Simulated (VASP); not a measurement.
Given:

```yaml
crystal:
  lattice:
    - [0.00000, 2.83555, 2.83555]
    - [2.83555, 0.00000, 2.83555]
    - [2.83555, 2.83555, 0.00000]
  atoms:
    - { symbol: Al, position: [0.00000, 0.00000, 0.00000] }
    - { symbol: As, position: [0.25000, 0.25000, 0.25000] }
```

The numbers are results of SCAN meta-GGA, VASP's PBE PAW potentials (set 64) (plane waves; VASP), not measurements. Settings: 400 eV cut-off, 14×14×14 Γ-centred mesh, Gaussian smearing of 0.010 eV, potentials Al As.

### Question
Give the direction-averaged independent-particle dielectric function (no local fields, no excitons; a broadening of 0.1 eV leaves a tail below the gap, and fine structure carries the noise of the k-mesh).

### Answer

```csv
ħω (eV),ε₁,ε₂
0.00,8.54,0.00
0.30,8.57,0.02
0.70,8.71,0.05
1.10,8.97,0.08
1.40,9.26,0.12
1.80,9.83,0.18
2.20,10.72,0.29
2.50,11.72,0.61
2.90,13.88,1.23
3.30,17.49,3.62
3.60,16.86,6.26
4.00,17.28,11.70
4.40,18.77,25.38
4.80,0.55,19.60
5.10,-4.87,22.89
5.50,-3.27,10.11
5.90,-4.24,12.61
6.20,-4.42,8.47
6.60,-7.01,8.87
7.00,-4.83,5.13
7.30,-3.91,4.40
7.70,-4.03,3.36
8.10,-2.90,3.37
8.50,-3.54,2.71
```
ε₂ peaks at 4.5 eV (height 29.4); ε₁(0) averages 8.54, so the electronic refractive index below the gap tends to √8.54 = 2.92.

The structure comes from a measured AlAs entry (F-43m) of the Crystallography Open Database, whose conditions weren't checked. It was relaxed first.
